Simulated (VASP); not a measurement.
These are LDA (Ceperley-Alder, Perdew-Zunger), VASP's LDA PAW potentials (set 64) (plane waves; VASP) values and carry that method's errors.

The input files of a VASP run:

INCAR:
```
ALGO = Normal
EDIFF = 1E-6
EDIFFG = -0.005
ENCUT = 620
IBRION = 2
ISIF = 4
ISMEAR = 0
LASPH = .TRUE.
LCHARG = .FALSE.
LMAXMIX = 4
LREAL = .FALSE.
LWAVE = .FALSE.
NELM = 100
NSW = 40
PREC = Accurate
SIGMA = 0.05
SYSTEM = SnO2
```

POSCAR:
```
SnO2
1.0
  4.5824952518   0.0000000000   0.0000000000
  0.0000000000   4.5824952518   0.0000000000
  0.0000000000   0.0000000000   3.0972470612
Sn O
2 4
Direct
  0.0000000000   0.0000000000   0.0000000000
  0.5000000000   0.5000000000   0.5000000000
  0.3059836946   0.3059836946   0.0000000000
  0.8059836946   0.1940163054   0.5000000000
  0.1940163054   0.8059836946   0.5000000000
  0.6940163054   0.6940163054   0.0000000000
```

KPOINTS:
```
K-points
0
G
  5 5 8
```

POTCAR, in this order: Sn_d O (LDA.64 set). Program: vasp_std.

Output

File OSZICAR:
```
       N       E                     dE             d eps       ncg     rms          rms(c)
DAV:   1     0.692409951470E+03    0.69241E+03   -0.29449E+04  2061   0.303E+03
DAV:   2     0.570242267816E+02   -0.63539E+03   -0.61043E+03  2061   0.742E+02
DAV:   3    -0.429354222827E+02   -0.99960E+02   -0.98437E+02  2056   0.240E+02
DAV:   4    -0.481765206259E+02   -0.52411E+01   -0.52120E+01  2239   0.596E+01
DAV:   5    -0.483355068009E+02   -0.15899E+00   -0.15891E+00  2299   0.107E+01    0.170E+01
DAV:   6    -0.418743529780E+02    0.64612E+01   -0.23866E+01  3051   0.723E+01    0.667E+00
DAV:   7    -0.419095433647E+02   -0.35190E-01   -0.22010E+00  2056   0.908E+00    0.349E+00
DAV:   8    -0.418330579704E+02    0.76485E-01   -0.26646E-01  2740   0.661E+00    0.704E-01
DAV:   9    -0.418184099402E+02    0.14648E-01   -0.73555E-02  2927   0.463E+00    0.172E-01
DAV:  10    -0.418184829129E+02   -0.72973E-04   -0.42921E-03  2177   0.513E-01    0.675E-02
DAV:  11    -0.418184864490E+02   -0.35360E-05   -0.24819E-04  2766   0.140E-01    0.225E-02
DAV:  12    -0.418184849425E+02    0.15064E-05   -0.18142E-05  2359   0.923E-02    0.103E-02
DAV:  13    -0.418184828164E+02    0.21262E-05   -0.11868E-05  2391   0.523E-02    0.260E-03
DAV:  14    -0.418184828567E+02   -0.40305E-07   -0.11683E-06  1455   0.159E-02
   1 F= -.41818483E+02 E0= -.41818483E+02  d E =-.418185E+02
       N       E                     dE             d eps       ncg     rms          rms(c)
DAV:   1    -0.418976085965E+02   -0.79126E-01   -0.12801E+01  1908   0.257E+01    0.203E+00
DAV:   2    -0.418743984199E+02    0.23210E-01   -0.66201E-01  2282   0.748E+00    0.114E+00
DAV:   3    -0.418305208209E+02    0.43878E-01   -0.54598E-02  2752   0.308E+00    0.286E-01
DAV:   4    -0.418303392366E+02    0.18158E-03   -0.19695E-02  2554   0.108E+00    0.997E-02
DAV:   5    -0.418301969849E+02    0.14225E-03   -0.12855E-03  2187   0.347E-01    0.400E-02
DAV:   6    -0.418301942654E+02    0.27195E-05   -0.15445E-04  2827   0.152E-01    0.132E-02
DAV:   7    -0.418301931229E+02    0.11424E-05   -0.12343E-05  2390   0.380E-02    0.767E-03
DAV:   8    -0.418301929663E+02    0.15664E-06   -0.10825E-06  1379   0.939E-03
   2 F= -.41830193E+02 E0= -.41830193E+02  d E =-.117101E-01
       N       E                     dE             d eps       ncg     rms          rms(c)
DAV:   1    -0.418482647621E+02   -0.18072E-01   -0.19499E+00  1900   0.999E+00    0.791E-01
DAV:   2    -0.418450450887E+02    0.32197E-02   -0.10120E-01  2322   0.298E+00    0.444E-01
DAV:   3    -0.418384190878E+02    0.66260E-02   -0.81346E-03  2657   0.121E+00    0.108E-01
DAV:   4    -0.418384212379E+02   -0.21501E-05   -0.30285E-03  2421   0.418E-01    0.373E-02
DAV:   5    -0.418384011914E+02    0.20046E-04   -0.22058E-04  2186   0.145E-01    0.126E-02
DAV:   6    -0.418384003864E+02    0.80505E-06   -0.26259E-05  2698   0.563E-02    0.468E-03
DAV:   7    -0.418384005087E+02   -0.12231E-06   -0.14793E-06  1440   0.124E-02
   3 F= -.41838401E+02 E0= -.41838401E+02  d E =-.199177E-01
       N       E                     dE             d eps       ncg     rms          rms(c)
DAV:   1    -0.418445090029E+02   -0.61086E-02   -0.54313E-01  1867   0.530E+00    0.431E-01
DAV:   2    -0.418422875622E+02    0.22214E-02   -0.12166E-02  2756   0.118E+00    0.253E-01
DAV:   3    -0.418407434800E+02    0.15441E-02   -0.15075E-03  2893   0.560E-01    0.331E-02
DAV:   4    -0.418407575273E+02   -0.14047E-04   -0.36800E-04  2294   0.147E-01    0.151E-02
DAV:   5    -0.418407568434E+02    0.68384E-06   -0.96149E-06  2213   0.338E-02
   4 F= -.41840757E+02 E0= -.41840757E+02  d E =-.235633E-02
       N       E                     dE             d eps       ncg     rms          rms(c)
DAV:   1    -0.418416552136E+02   -0.89769E-03   -0.10224E-01  1867   0.230E+00    0.186E-01
DAV:   2    -0.418412363877E+02    0.41883E-03   -0.22644E-03  2764   0.514E-01    0.109E-01
DAV:   3    -0.418409474135E+02    0.28897E-03   -0.28226E-04  2900   0.246E-01    0.142E-02
DAV:   4    -0.418409502560E+02   -0.28425E-05   -0.69967E-05  2251   0.633E-02    0.660E-03
DAV:   5    -0.418409500951E+02    0.16091E-06   -0.15664E-06  1620   0.149E-02
   5 F= -.41840950E+02 E0= -.41840950E+02  d E =-.254959E-02
       N       E                     dE             d eps       ncg     rms          rms(c)
DAV:   1    -0.418409600555E+02   -0.97995E-05   -0.10061E-03  1860   0.228E-01    0.186E-02
DAV:   2    -0.418409562201E+02    0.38354E-05   -0.23555E-05  2699   0.531E-02    0.109E-02
DAV:   3    -0.418409532942E+02    0.29260E-05   -0.18221E-06  1599   0.243E-02    0.154E-03
DAV:   4    -0.418409533927E+02   -0.98560E-07   -0.15649E-06  1254   0.984E-03
   6 F= -.41840953E+02 E0= -.41840953E+02  d E =-.255288E-02
```

File OUTCAR:
```
------------------------ aborting loop because EDIFF is reached ----------------------------------------
  FORCE on cell =-STRESS in cart. coord.  units (eV):
  Direction    XX          YY          ZZ          XY          YZ          ZX
  --------------------------------------------------------------------------------------
  Total        9.7591152      9.7591152      9.7669361      0.0000000      0.0000000      0.0000000
  in kB      240.4036899    240.4036899    240.5963479      0.0000000      0.0000000      0.0000000
  external PRESSURE =     240.4679093 kB  Pullay stress =       0.0000000 kB
  volume of cell :       65.04
      direct lattice vectors                 reciprocal lattice vectors
     4.550744968 -0.000000000  0.000000000     0.219744241  0.000000000  0.000000000
    -0.000000000  4.550744968  0.000000000     0.000000000  0.219744241  0.000000000
     0.000000000  0.000000000  3.140616455     0.000000000  0.000000000  0.318408827
 POSITION                                       TOTAL-FORCE (eV/Angst)
 -----------------------------------------------------------------------------------
      0.00000      0.00000      0.00000         0.000000      0.000000      0.000000
      2.27537      2.27537      1.57031         0.000000      0.000000      0.000000
      1.38949      1.38949      0.00000        -0.001744     -0.001744      0.000000
      3.66486      0.88588      1.57031        -0.001744      0.001744      0.000000
      0.88588      3.66486      1.57031         0.001744     -0.001744      0.000000
      3.16126      3.16126      0.00000         0.001744      0.001744      0.000000
 -----------------------------------------------------------------------------------
    total drift:                                0.000000     -0.000000     -0.000000
  FREE ENERGIE OF THE ION-ELECTRON SYSTEM (eV)
  ---------------------------------------------------
  free  energy   TOTEN  =       -41.8409533927 eV

  energy  without entropy=      -41.8409533927  energy(sigma->0) =      -41.84095339

 reached required accuracy - stopping structural energy minimisation
```
(Selected blocks of OUTCAR.)

### CONTCAR
```
SnO2
   1.00000000000000
     4.5507449679142473   -0.0000000000000000    0.0000000000000000
    -0.0000000000000000    4.5507449679142473    0.0000000000000000
     0.0000000000000000    0.0000000000000000    3.1406164545929722
  Sn              O
     2     4
Direct
     0.0000000000000000    0.0000000000000000    0.0000000000000000
     0.5000000000000000    0.5000000000000000    0.5000000000000000
     0.3053319146890986    0.3053319146890986    0.0000000000000000
     0.8053319146890986    0.1946680853109014    0.5000000000000000
     0.1946680853109014    0.8053319146890986    0.5000000000000000
     0.6946680853109014    0.6946680853109014    0.0000000000000000
```

The compound is SnO2 in the rutile structure. This cell is one point of a volume scan, at 0.91 of the reference volume. Symmetry was kept, so distortions that lower it aren't found.
